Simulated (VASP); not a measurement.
Method: PBE GGA, VASP's PBE PAW potentials (set 64) (plane waves; VASP).

A VASP calculation is set up with these files.

File POSCAR:
```
Mo
2.7522310
 -0.5790814797   0.5806242281   0.5723113358
  0.5790814797  -0.5806242281   0.5723113358
  0.5790814797   0.5806242281  -0.5723113358
Mo
1
Cartesian
  0.0000000000   0.0000000000   0.0000000000
```

File KPOINTS:
```
Automatic mesh
0
Gamma
15 15 15
0 0 0
```

INCAR:
```
SYSTEM=Mo
PREC=Accurate; ENCUT=400; LREAL=.FALSE.
LASPH=.TRUE.
EDIFF=1E-6; NELM=100; ALGO=Normal
LMAXMIX=4
ISMEAR=1; SIGMA=0.1
GGA=PE
ISIF=2
LWAVE=.FALSE.; LCHARG=.FALSE.
```

POTCAR, in this order: Mo_sv (PBE.64 set). Program: vasp_std.

What does the run give for the energy per atom (σ→0), pressure, band gap (on the k-mesh)?

```yaml
energy per atom (σ→0): -10927 meV/atom
band gap (on the k-mesh): none (metal, semimetal or under 0.01 eV)
pressure: -42.8 kbar
```

**OSZICAR**
```
...
DAV:   5    -0.116077490746E+02   -0.12692E-04   -0.12693E-04 13090   0.132E-01    0.138E+01
DAV:   6    -0.110101734691E+02    0.59758E+00   -0.10897E+00 12347   0.125E+01    0.357E+00
DAV:   7    -0.109314801739E+02    0.78693E-01   -0.20405E-01 13387   0.503E+00    0.989E-01
DAV:   8    -0.109270837493E+02    0.43964E-02   -0.45118E-03 12022   0.890E-01    0.236E-01
DAV:   9    -0.109271435423E+02   -0.59793E-04   -0.12750E-04 13699   0.152E-01    0.876E-02
DAV:  10    -0.109271529825E+02   -0.94402E-05   -0.10209E-05 12117   0.392E-02    0.213E-03
DAV:  11    -0.109271530351E+02   -0.52563E-07   -0.41547E-08  7309   0.266E-03
   1 F= -.10927153E+02 E0= -.10927041E+02  d E =-.336777E-03
```

The compound is Mo in the bcc structure. The cell was not relaxed at this level: it is strained, which makes the lattice body-centred orthorhombic.
